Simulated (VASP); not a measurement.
Method: PBE GGA, VASP's PBE PAW potentials (set 64) (plane waves; VASP).

VASP input:

### INCAR
```
ALGO = Normal
EDIFF = 1E-6
EDIFFG = -0.02
ENCUT = 500
GGA = PE
IBRION = 2
ISIF = 3
ISMEAR = 0
LASPH = .TRUE.
LCHARG = .FALSE.
LMAXMIX = 4
LREAL = .FALSE.
LWAVE = .FALSE.
NELM = 100
NSW = 40
PREC = Accurate
PSTRESS = 300
SIGMA = 0.05
SYSTEM = SrTe
```

**KPOINTS**
```
Automatic mesh
0
Gamma
8 8 8
0 0 0
```

File POSCAR:
```
SrTe
1
    0.0000000000     3.0248816180     3.0248816180
    3.0248816180     0.0000000000     3.0248816180
    3.0248816180     3.0248816180     0.0000000000
Sr Te
1 1
Direct
  0.0000000000   0.0000000000   0.0000000000
  0.5000000000   0.5000000000   0.5000000000
```

POTCAR, in this order: Sr_sv Te (PBE.64 set). Program: vasp_std.

Energy and stress use the plane-wave basis of the starting cell. Unless said otherwise, spin-orbit coupling is left out, though it shifts the bands of the heavy elements here.

### Question
Estimate the energy per atom (σ→0), volume per atom, band gap (on the k-mesh).

### Answer

The energy per atom (σ→0) is -3.302 eV/atom. The band gap (on the k-mesh) comes out as 0.24 eV and the volume per atom is 25.44 Å³/atom.

### OSZICAR
```
...
DAV:   1    -0.660458047354E+01    0.43848E-01   -0.39260E-02   752   0.166E+00    0.413E-01
DAV:   2    -0.660355909781E+01    0.10214E-02   -0.34377E-03   848   0.515E-01    0.256E-01
DAV:   3    -0.660309331993E+01    0.46578E-03   -0.85356E-04  1184   0.212E-01    0.168E-01
DAV:   4    -0.660308401542E+01    0.93045E-05   -0.14845E-04  1148   0.755E-02    0.768E-02
DAV:   5    -0.660310215145E+01   -0.18136E-04   -0.63734E-05  1152   0.449E-02    0.922E-03
DAV:   6    -0.660310420904E+01   -0.20576E-05   -0.19968E-06   764   0.125E-02    0.523E-03
DAV:   7    -0.660310416438E+01    0.44662E-07   -0.14967E-07   400   0.351E-03
   4 F= 0.29235686E+01 E0= 0.29235692E+01  d E =-.150461E+00
```

The compound is SrTe held in the rock salt structure, which is metastable at this pressure: the stable phase there has the CsCl structure. This run relaxes it under an external pressure of 30 GPa. Symmetry was kept, so distortions that lower it aren't found.
